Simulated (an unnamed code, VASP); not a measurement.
## Cross-check of Ru (generalised stacking fault on (001) of Ru (basal plane)) between VASP and the unnamed code

Aim: how closely do two programs agree when they are given the same cell, functional and k mesh? Of the first pair: The structure shown is the start of the unnamed-code relaxation below; VASP solves that cell, so the two are compared at the walk's first step.

Method: plane waves, with VASP 6.6.1 beside it; PBE, in the unnamed code.

## Step 1: The starting structure

The cell holds 12 atoms: 12 Ru. Its edges and angles: a = 2.715 Å, b = 2.715 Å, c = 25.680 Å, α = 90.3°, β = 89.7°, γ = 120.0°. It derives from Ru. 48 atoms of Ru, stacked on (0 0 1); one fault a cell: the periodic image above is shifted rigidly by 0.157 A along the in-plane vector of length 4.703 A (<112> type); atoms relaxed along the normal alone with the MACE-MP-0b2 potential. Lattice constants are starting values near those of PBE. Folded to one surface cell (a quarter of the atoms). The structure's axis is c.

## Step 2: unnamed code: relaxation, PBE

The unnamed code runs on its default PAW (the set named soft_2) files.

The two programs are compared at the cell with which this relaxation starts, whose forces are those of its first step.

Input file input.yaml:

```yaml
crystal:
  lattice:
    - [2.715, 0.0, 0.0]
    - [-1.3575, 2.35126, 0.0]
    - [0.13575, -0.07838, 25.68]
  atoms:
    - { symbol: Ru, position: [0.32406, 0.67594, 0.27808] }
    - { symbol: Ru, position: [0.98796, 0.01204, 0.36138] }
    - { symbol: Ru, position: [0.3185, 0.6815, 0.4447] }
    - { symbol: Ru, position: [0.9824, 0.0176, 0.52804] }
    - { symbol: Ru, position: [0.31296, 0.68704, 0.61137] }
    - { symbol: Ru, position: [0.97684, 0.02316, 0.6947] }
    - { symbol: Ru, position: [0.3074, 0.6926, 0.77804] }
    - { symbol: Ru, position: [0.97128, 0.02872, 0.86137] }
    - { symbol: Ru, position: [0.30184, 0.69816, 0.9447] }
    - { symbol: Ru, position: [0.96574, 0.03426, 0.02804] }
    - { symbol: Ru, position: [0.29628, 0.70372, 0.11136] }
    - { symbol: Ru, position: [0.96018, 0.03982, 0.19466] }
kpoints:
  mp_grid: { grid: [11, 11, 1] }
hamiltonian:
  xc: pbe
scf:
  occupations: { method: fermi_dirac, width: 0.1 }
output:
  forces: true
relax:
  f_tol: 0.05
  max_steps: 120
  constraints: [{ sites: [0, 1, 2, 3, 4, 5, 6, 7, 8, 9, 10, 11], fix: xy }]
```

Command:

```console
$ dft run input.yaml --threads 6 --pin off --max-ram 102400MiB --backend cuda --events-out ev --progress --plain --runs-dir out
```

Numbers of over 12 decimals in the logs are rounded to 6 here.

What it wrote:

```text
Warning: crystal.symmetry: narrowed to the stabiliser of the relax constraints — unitary ops 4 → 2; lowered at sites 0, 1, 2, 3, 4, 5, 6, 7, 8, 9, 10, 11 (the operations that carried what is held of a site onto what its image site leaves free; the constrained walk keeps no symmetry that its constraints do not admit)
Engine: dft, x86_64-unknown-linux-gnu
Pseudopotentials: kind: paw
Pseudopotential: Ru, paw, valence charge 16, recommended cutoff 420 eV (normal), Ru.paw
Functional definition: PBE
  parameter kappa = 0.804
  parameter beta = 0.066725
  exchange = pbe_x(kappa = kappa, mu = beta*pi^2/3)
  correlation = pbe_c(beta = beta)
device memory: the entry about to start is reckoned to put 11.1 GiB on a device that reports 70.3 GiB free
GPU FFT provider: cuFFT
GPU libraries: cuBLAS 13.8.2, cuFFT 12.4.0, cuSOLVER 12.3.4
Crystal: 12 atoms, lattice volume = 163.933 Å³
Basis set: ecut = 420 eV, 3229 PW (Γ), exchange–correlation on 40×40×360 points (8 copies of the dense FFT grid, shifted against one another)
Bands: 116, of which v1, the nominal top of the filled ones, is band 96 counted from 1 (95 counted from 0)
Symmetry: 2 space group operations
k-points: 61 of 121
Non-local potential: Ru, projectors of the file, l = 0: 3, l = 1: 2, l = 2: 2, l = 3: 1
PAW form: soft (Blöchl's): semilocal exchange-correlation on the pseudo side does not see the compensation charge
PAW one-centre angular grid: Ru, 590 points (default); XC on 64 Gauss nodes
Initial density: superposition of atomic densities (neutral atoms: chi_scale 0, normalization atom), corrected by the library's trained network
Initial wavefunctions: pseudopotential atomic-orbital guess
GPU buffer pool allocated for 72000 grid points (all kernels)
GPU transforms: local potential and band sums: pruned to the plane-wave sphere, on 18×18×180
Functional: x = pbe(κ = 0.804, μ = 0.219515), c = pbe(β = 0.066725)
SCF iter   1: F=—  HF=-70544.312182 eV  |F-HF|=—  |Δ(HF+E_count)|=         —  Δρ=6.50e-3  dr2=2.12e-2  ethr=1.77e-3  ⟨swp⟩=4.9  Hψ=21576  notcnv=0
preconditioner: auto → Kerker (q_TF=auto, 2.801 Å⁻¹)  [metal: Δε(μ)=0.007 eV  Ē_g=5.046 eV  σ=0.100 eV  W_gap=0.02  n_scr=64 (ndim 8)  ℏωp=28.4 eV  f_vac=0.000  D(μ)=11.28/eV (n_scr^D=142)]
SCF iter   2: F=—  HF=-70544.331292 eV  |F-HF|=—  |Δ(HF+E_count)|=   1.91e-2  Δρ=3.82e-3  dr2=7.82e-3  ethr=1.10e-5  ⟨swp⟩=2.0  Hψ=13261  notcnv=0
SCF iter   3: F=—  HF=-70544.337861 eV  |F-HF|=—  |Δ(HF+E_count)|=   6.57e-3  Δρ=2.62e-4  dr2=1.33e-4  ethr=4.07e-6  ⟨swp⟩=2.1  Hψ=8831  notcnv=0
iter 4 did not close the SCF: its close was put off for the readings that it lacked (scf_convergence_deferred on its scf_iter line)
SCF iter   4: F=-70544.337827 eV  HF=-70544.337861 eV  |F-HF|=3.38e-5  |Δ(HF+E_count)|=   1.78e-7  Δρ=9.65e-5  dr2=4.04e-5  ethr=6.93e-8  ⟨swp⟩=2.0  Hψ=12571  notcnv=0
iter 5 did not close the SCF: its close was put off for the readings that it lacked (scf_convergence_deferred on its scf_iter line)
SCF iter   5: F=-70544.337857 eV  HF=-70544.337862 eV  |F-HF|=4.39e-6  |Δ(HF+E_count)|=   1.21e-6  Δρ=2.55e-5  dr2=4.85e-6  ethr=2.10e-8  ⟨swp⟩=1.0  Hψ=7076  notcnv=0
SCF iter   6: F=-70544.337862 eV  HF=-70544.337862 eV  |F-HF|=5.53e-8  |Δ(HF+E_count)|=   1.00e-8  Δρ=5.89e-6  dr2=8.39e-8  ethr=2.53e-9  ⟨swp⟩=1.3  Hψ=14567  notcnv=0
SCF 1 converged in 6 iterations: F = -70544.337862 eV  dr2 = 8.39e-8
  greatest PAW one-centre occupation: 0.998 electrons in one spin orbital (limit 2), on the Ru atom at site 11 (counted from 0), in its partial waves of l = 0
relax step   1: F+E_penalty+E_count = -70544.33786168 eV  Δ(F+E_penalty+E_count) = +0.000e0 eV  max|allowed force component| = 8.995e-2 eV/Å  Δτ_max = 0.0000 Å  (6 SCF iters, dr2 threshold 6.25e-5 eV, accepted)
device memory: the entry about to start is reckoned to put 10.7 GiB (of the 11.1 GiB reckoned in all, the device holds 0.4 GiB already) on a device that reports 69.9 GiB free
GPU FFT provider: cuFFT
GPU libraries: cuBLAS 13.8.2, cuFFT 12.4.0, cuSOLVER 12.3.4
Initial density: handed on by an earlier stage of this run
Initial wavefunctions: those handed on with the density
GPU buffer pool allocated for 72000 grid points (all kernels)
GPU transforms: local potential and band sums: pruned to the plane-wave sphere, on 18×18×180
iter 1 solved again at ethr=2.25e-6 eV; its pass at ethr=3.10e-3 eV (dr2=4.33e-3 eV) is discarded
SCF iter   1: F=—  HF=-70544.337430 eV  |F-HF|=—  |Δ(HF+E_count)|=         —  Δρ=7.36e-4  dr2=4.14e-3  ethr=2.25e-6  ⟨swp⟩=1.1  Hψ=17207  notcnv=0
preconditioner: auto → Kerker (q_TF=auto, 2.801 Å⁻¹)  [metal: Δε(μ)=0.003 eV  Ē_g=5.045 eV  σ=0.100 eV  W_gap=0.01  n_scr=64 (ndim 8)  ℏωp=28.4 eV  f_vac=0.000  D(μ)=11.27/eV (n_scr^D=142)]
SCF iter   2: F=—  HF=-70544.337694 eV  |F-HF|=—  |Δ(HF+E_count)|=   2.65e-4  Δρ=4.42e-4  dr2=1.46e-3  ethr=2.16e-6  ⟨swp⟩=1.0  Hψ=7076  notcnv=0
SCF iter   3: F=—  HF=-70544.338285 eV  |F-HF|=—  |Δ(HF+E_count)|=   5.90e-4  Δρ=6.53e-5  dr2=4.53e-5  ethr=7.60e-7  ⟨swp⟩=1.0  Hψ=7076  notcnv=0
SCF iter   4: F=—  HF=-70544.338261 eV  |F-HF|=—  |Δ(HF+E_count)|=   2.33e-5  Δρ=1.99e-5  dr2=1.04e-5  ethr=2.36e-8  ⟨swp⟩=1.0  Hψ=7076  notcnv=0
SCF iter   5: F=—  HF=-70544.338261 eV  |F-HF|=—  |Δ(HF+E_count)|=   1.43e-7  Δρ=5.95e-6  dr2=1.84e-6  ethr=5.40e-9  ⟨swp⟩=1.0  Hψ=7076  notcnv=0
SCF iter   6: F=-70544.338261 eV  HF=-70544.338261 eV  |F-HF|=1.75e-8  |Δ(HF+E_count)|=   2.47e-8  Δρ=2.36e-6  dr2=2.03e-8  ethr=5.21e-11  ⟨swp⟩=3.0  Hψ=26126  notcnv=0
SCF 2 converged in 6 iterations: F = -70544.338261 eV  dr2 = 2.03e-8
relax step   2: F+E_penalty+E_count = -70544.33826101 eV  Δ(F+E_penalty+E_count) = -3.993e-4 eV  max|allowed force component| = 2.153e-2 eV/Å  Δτ_max = 0.0069 Å  (6 SCF iters, accepted)
SCF converged after 6 iterations
Free energy (F): -70544.338261 eV
Harris-Foulkes:  -70544.338261 eV  (|F-HF|=1.75e-8)
Internal energy: -70543.972914 eV  (E = F + TS)
E sigma→0 (E₀):  -70544.155587 eV
Entropy (-TS):   -0.365347 eV (-30.446 meV/atom)
Fermi energy:    23.304066 eV
--- Per-component energies (eV) ---
  E_band       = -666.833765
  E_kinetic    = 6170.305340
  E_local      = -15173.803426  (includes V_loc(G=0)·N_el)
  E_nonlocal   = 4115.414344
  E_hartree    = 4876.079627
  E_xc         = -2287.509562
  E_vxc        = -2872.018333  (∫ρ·V_xc dr)
  E_paw        = -41528.112056  (= ΣΔE_a)
  E_vpaw       = -2658.887200  (= ΣTr[D̂ρ^β])
  E_aug_tail   = -0.002300  (compensation charges beyond the density's cutoff)
  E_ewald      = -26716.344881
  E_smearing   = -0.365347  (= −TS)
  E_closure    = -0.000000  (closes the sum)
  Σ components = -70544.338261   (vs F -70544.338261, Δ=0.00e0)
--- Forces (eV/Å), atoms counted from 1 ---
  atom   1  Ru    -0.39473374     0.22789961    -0.01491825
  atom   2  Ru     0.01806794    -0.01043159    -0.02153351
  atom   3  Ru     0.00204388    -0.00118001    -0.00509766
  atom   4  Ru    -0.00989942     0.00571540     0.00491344
  atom   5  Ru     0.00059440    -0.00034313    -0.00014526
  atom   6  Ru    -0.00543489     0.00313778    -0.00222674
  atom   7  Ru     0.00543489    -0.00313778     0.00222674
  atom   8  Ru    -0.00059440     0.00034313     0.00014526
  atom   9  Ru     0.00989942    -0.00571540    -0.00491344
  atom  10  Ru    -0.00204388     0.00118001     0.00509766
  atom  11  Ru    -0.01806794     0.01043159     0.02153351
  atom  12  Ru     0.39473374    -0.22789961     0.01491825
  max |Σ_I F_I| component: 8.67e-18 eV/Å
--- Relaxed structure (2 steps of the walk, 2 accepted, 0 SCFs on fresh bases) ---
  F+E_penalty+E_count = -70544.33826101 eV   max|allowed force component| = 2.153e-2 eV/Å
  atoms:
    - { symbol: Ru, position: [0.324051, 0.675949, 0.278349] }
    - { symbol: Ru, position: [0.987953, 0.012047, 0.361599] }
    - { symbol: Ru, position: [0.318495, 0.681505, 0.444836] }
    - { symbol: Ru, position: [0.982396, 0.017604, 0.528160] }
    - { symbol: Ru, position: [0.312958, 0.687042, 0.611443] }
    - { symbol: Ru, position: [0.976839, 0.023161, 0.694721] }
    - { symbol: Ru, position: [0.307401, 0.692599, 0.778019] }
    - { symbol: Ru, position: [0.971282, 0.028718, 0.861297] }
    - { symbol: Ru, position: [0.301844, 0.698156, 0.944580] }
    - { symbol: Ru, position: [0.965745, 0.034255, 0.027904] }
    - { symbol: Ru, position: [0.296287, 0.703713, 0.111141] }
    - { symbol: Ru, position: [0.960189, 0.039811, 0.194391] }
```

Wall time 5.2 s (1 × NVIDIA H100 80GB HBM3 with 6 threads of AMD EPYC 7R13 (Zen 3), shared host); peak memory 1.1 GiB.

The column dr2 measures how far the density is from self-consistency, as an energy; F and HF (Harris–Foulkes) agree once it is small.

## Step 3: VASP: single point, PBE, start cell, pair 1

The same cell, functional, mesh and smearing now go to VASP, with its own data sets.

Lines of VASP's logs that name or quote its potential files are left out.

Input file INCAR:

```
SYSTEM = Ru
PREC = Accurate
ENCUT = 400
EDIFF = 1E-06
NELM = 120
ISMEAR = -1
SIGMA = 0.1
LREAL = .FALSE.
ALGO = Normal
GGA = PE
NBANDS = 104
LASPH = .TRUE.
LORBIT = 11
LWAVE = .FALSE.
LCHARG = .FALSE.
ISIF = 2
GGA_COMPAT = .FALSE.
KPAR = 2
```

Input file POSCAR:

```
Ru
1.0
    2.7150000000      0.0000000000      0.0000000000
   -1.3575000000      2.3512600000      0.0000000000
    0.1357500000     -0.0783800000     25.6800000000
Ru
12
Direct
    0.3240723903      0.6759241845      0.2780802181
    0.9879708404      0.0120257344      0.3613804518
    0.3185183097      0.6814782651      0.4447001558
    0.9824097296      0.0175868452      0.5280412773
    0.3129660824      0.6870304924      0.6113707166
    0.9768543509      0.0231422239      0.6947001558
    0.3074103144      0.6925862604      0.7780412773
    0.9712985829      0.0286979919      0.8613707166
    0.3018549357      0.6981416391      0.9447001558
    0.9657463556      0.0342502192      0.0280412773
    0.2962938249      0.7037027500      0.1113609814
    0.9601922750      0.0398042998      0.1946612150
```

Input file KPOINTS:

```
Automatic mesh
0
Gamma
11 11 1
0 0 0
```

The projector-augmented-wave data sets are Ru_pv (PBE family, release 64).

Command:

```console
$ mpirun -np 2 vasp_std
```

What it wrote:

```text
[banner, memory and clock lines left out]
running    2 mpi-ranks, on    1 nodes
 distrk:  each k-point on    1 cores,    2 groups
 distr:  one band on    1 cores,    1 groups

 POSCAR found type information on POSCAR Ru
 POSCAR found :  1 types and      12 ions
 LDA part: xc-table for (Slater+PW92), standard interpolation
 POSCAR, INCAR and KPOINTS ok, starting setup
 FFT: planning ... GRIDC
 FFT: planning ... GRID_SOFT
 FFT: planning ... GRID
 WAVECAR not read
 entering main loop
       N       E                     dE             d eps       ncg     rms          rms(c)
DAV:   1     0.196716649640E+04    0.19672E+04   -0.86094E+04  7664   0.150E+03
DAV:   2    -0.332304502234E+02   -0.20004E+04   -0.19290E+04  7784   0.520E+02
DAV:   3    -0.116451527658E+03   -0.83221E+02   -0.77729E+02  8696   0.105E+02
DAV:   4    -0.118844259542E+03   -0.23927E+01   -0.23254E+01  8368   0.144E+01
DAV:   5    -0.118954761323E+03   -0.11050E+00   -0.10295E+00  9568   0.227E+00    0.428E+01
DAV:   6    -0.111431238011E+03    0.75235E+01   -0.21934E+01  7672   0.199E+01    0.113E+01
DAV:   7    -0.111404494010E+03    0.26744E-01   -0.37360E+00  8696   0.995E+00    0.581E+00
DAV:   8    -0.110971099463E+03    0.43339E+00   -0.31098E+00  8912   0.834E+00    0.308E+00
DAV:   9    -0.110894456263E+03    0.76643E-01   -0.29877E-01  8648   0.298E+00    0.118E+00
DAV:  10    -0.110957516649E+03   -0.63060E-01   -0.27063E-01  8928   0.482E+00    0.224E+00
DAV:  11    -0.110876148283E+03    0.81368E-01   -0.11679E-01  8936   0.303E+00    0.404E-01
DAV:  12    -0.110875100315E+03    0.10480E-02   -0.11135E-02  8432   0.763E-01    0.207E-01
DAV:  13    -0.110874956036E+03    0.14428E-03   -0.19705E-03  8800   0.374E-01    0.152E-01
DAV:  14    -0.110874739107E+03    0.21693E-03   -0.62385E-04  8888   0.233E-01    0.772E-02
DAV:  15    -0.110874728962E+03    0.10146E-04   -0.13770E-04  8296   0.670E-02    0.301E-02
DAV:  16    -0.110874735205E+03   -0.62435E-05   -0.55806E-05  8488   0.472E-02    0.234E-02
DAV:  17    -0.110874729279E+03    0.59258E-05   -0.22420E-05  8600   0.391E-02    0.863E-03
DAV:  18    -0.110874725896E+03    0.33828E-05   -0.23836E-06  4848   0.962E-03    0.352E-03
DAV:  19    -0.110874725590E+03    0.30594E-06   -0.52398E-07  4608   0.374E-03
   1 F= -.11087473E+03 E0= -.11069186E+03  d E =-.365722E+00
```

Hardware: 2 MPI ranks of Intel Xeon 6975P-C (Granite Rapids), shared host.

From OUTCAR (step 3):

```text
ion  position               nearest neighbor table
   1  0.324  0.676  0.278-  12 2.61  12 2.61   2 2.65   2 2.65   2 2.65  12 2.75
   2  0.988  0.012  0.361-   1 2.65   1 2.65   1 2.65   3 2.65   3 2.65   3 2.65
   3  0.319  0.681  0.445-   2 2.65   2 2.65   2 2.65   4 2.65   4 2.65   4 2.65
   4  0.982  0.018  0.528-   5 2.65   5 2.65   5 2.65   3 2.65   3 2.65   3 2.65
   5  0.313  0.687  0.611-   6 2.65   4 2.65   4 2.65   6 2.65   6 2.65   4 2.65
   6  0.977  0.023  0.695-   5 2.65   5 2.65   5 2.65   7 2.65   7 2.65   7 2.65
   7  0.307  0.693  0.778-   8 2.65   8 2.65   8 2.65   6 2.65   6 2.65   6 2.65
   8  0.971  0.029  0.861-   7 2.65   9 2.65   9 2.65   7 2.65   9 2.65   7 2.65
   9  0.302  0.698  0.945-   8 2.65   8 2.65   8 2.65  10 2.65  10 2.65  10 2.65
  10  0.966  0.034  0.028-  11 2.65  11 2.65  11 2.65   9 2.65   9 2.65   9 2.65
  11  0.296  0.704  0.111-  12 2.65  12 2.65  12 2.65  10 2.65  10 2.65  10 2.65
  12  0.960  0.040  0.195-   1 2.61   1 2.61  11 2.65  11 2.65  11 2.65   1 2.75

  LATTYP: Found a base centered monoclinic cell.
 ALAT       =     4.7025184569
 B/A-ratio  =     0.5773503955
 C/A-ratio  =     5.4610053416
 COS(beta)  =    -0.0061039731

 Subroutine GETGRP returns: Found  4 space group operations
 (whereof  2 operations were pure point group operations)

The static configuration has the point symmetry C_1h.
 The point group associated with its full space group is C_2h.

 Found     36 irreducible k-points:

   k-points           NKPTS =     36   k-points in BZ     NKDIM =     36   number of bands    NBANDS=    104

   dimension x,y,z NGX =    18 NGY =   18 NGZ =  168
   dimension x,y,z NGXF=    36 NGYF=   36 NGZF=  336

   ENCUT  =  400.0 eV  29.40 Ry    5.42 a.u.   4.43  4.43 41.88*2*pi/ulx,y,z

   NELECT =     168.0000    total number of electrons

 k-points in reciprocal lattice and weights: Automatic mesh
   0.00000000  0.00000000  0.00000000       0.008
   0.09090909 -0.00000000  0.00000000       0.033
   0.18181818 -0.00000000  0.00000000       0.033
   0.27272727 -0.00000000  0.00000000       0.033
   0.36363636 -0.00000000 -0.00000000       0.033
   0.45454545 -0.00000000 -0.00000000       0.033
   0.09090909  0.09090909  0.00000000       0.017
   0.18181818  0.09090909  0.00000000       0.033
   0.27272727  0.09090909 -0.00000000       0.033
[...]
0.45454545  0.45454545 -0.00000000       0.017
  -0.45454545  0.45454545  0.00000000       0.017

 average (electrostatic) potential at core
       1 -67.3112       2 -67.3149       3 -67.3120       4 -67.3116       5 -67.3118
       6 -67.3115       7 -67.3116       8 -67.3119       9 -67.3118      10 -67.3121
      11 -67.3149      12 -67.3112

 E-fermi :  12.6874

 k-point     1 :       0.0000    0.0000    0.0000
  band No.  band energies     occupation
    ...
     87      11.7989      1.99972
     88      12.4488      1.83150
     89      12.4978      1.73887
     90      12.5023      1.72867
     91      12.5707      1.52525
     92      13.0971      0.03273
     93      13.0978      0.03250
     94      13.2263      0.00909
     95      13.2362      0.00824
     96      13.2814      0.00525
    ...

 k-point     2 :       0.0909   -0.0000    0.0000
  band No.  band energies     occupation
    ...
     90      12.3159      1.95247
     91      12.4304      1.85788
     92      12.4513      1.82760
     93      12.5642      1.54864
     94      12.5850      1.47151
     95      13.2164      0.01003
     96      13.2562      0.00676
     97      13.4624      0.00086
     98      13.4782      0.00074
     99      13.7492      0.00005
    ...

 k-point     3 :       0.1818   -0.0000    0.0000
  band No.  band energies     occupation
    ...
     88      11.7007      1.99990
     89      12.0022      1.99789
     90      12.0305      1.99720
     91      12.3867      1.90580
     92      12.4075      1.88529
     93      12.8155      0.43505
     94      12.8408      0.35490
     95      13.1786      0.01461
     96      13.2106      0.01063
     97      13.7932      0.00003
    ...

  Total        1.2033125      1.4491558      2.8905787      0.2129059      0.4894065     -0.8476779
  in kB       11.7604381     14.1631598     28.2507431      2.0808112      4.7831593     -8.2846838
  external PRESSURE =      18.0581137 kB  Pullay stress =       0.0000000 kB

  energy-cutoff  :      400.00
  volume of cell :      163.93
      direct lattice vectors                 reciprocal lattice vectors
     2.715000000  0.000000000  0.000000000     0.368324125  0.212651940 -0.001297988
    -1.357500000  2.351260000  0.000000000     0.000000000  0.425303880  0.001298104
     0.135750000 -0.078380000 25.680000000     0.000000000  0.000000000  0.038940810

 POSITION                                       TOTAL-FORCE (eV/Angst)
 -----------------------------------------------------------------------------------
      0.00004      1.56748      7.14110        -0.411168      0.237388      0.091110
      2.71507     -0.00005      9.28025         0.018944     -0.010937      0.005461
      0.00004      1.56748     11.41990         0.001989     -0.001148     -0.009327
      2.71505     -0.00004     13.56010        -0.009683      0.005590      0.004627
      0.00005      1.56747     15.70000         0.000872     -0.000504      0.000772
      2.71505     -0.00004     17.83990        -0.005511      0.003182     -0.001063
      0.00005      1.56747     19.98010         0.005511     -0.003182      0.001063
      2.71505     -0.00004     22.12000        -0.000872      0.000504     -0.000772
      0.00005      1.56747     24.25990         0.009683     -0.005590     -0.004627
      2.57931      0.07833      0.72010        -0.001989      0.001148      0.009327
     -0.13572      1.64586      2.85975        -0.018944      0.010937     -0.005461
      2.57931      0.07833      4.99890         0.411168     -0.237388     -0.091110
 -----------------------------------------------------------------------------------
    total drift:                                0.008828      0.045587     -0.000436

  FREE ENERGIE OF THE ION-ELECTRON SYSTEM (eV)
  ---------------------------------------------------
  free  energy   TOTEN  =      -110.8747255904 eV

  energy  without entropy=     -110.5090036620  energy(sigma->0) =     -110.69186463

 total charge
# of ion       s       p       d       tot
------------------------------------------
    1        0.404   6.310   5.947  12.660
    2        0.403   6.310   5.945  12.659
    3        0.403   6.310   5.945  12.658
    4        0.403   6.310   5.945  12.658
    5        0.403   6.310   5.945  12.658
    6        0.403   6.310   5.945  12.658
    7        0.403   6.310   5.945  12.658
    8        0.403   6.310   5.945  12.658
    9        0.403   6.310   5.945  12.658
   10        0.403   6.310   5.945  12.658
   11        0.403   6.310   5.945  12.659
   12        0.404   6.310   5.947  12.660
--------------------------------------------------
tot          4.841  75.720  71.343 151.904

[... 3 further parts left out ...]
```

The run ends at a pressure of 1.81 GPa, with forces up to 0.48 eV/Å.

[end of part 1 of 2]

[Lines on the potential files, build, host, timing and source positions are cut from VASP's logs without a mark.]

[Logs are printed without paths, hosts, clocks, repeated set-up lines and the standing remarks that a program may print on its own settings, such as how far it seeks lower states.]

[Hosts, paths, dates, database ids (printed as entryN), source tags and the programs' standing remarks are cut or masked in the printed files.]

[VASP runs that did not converge can be left out without a line of their own.]
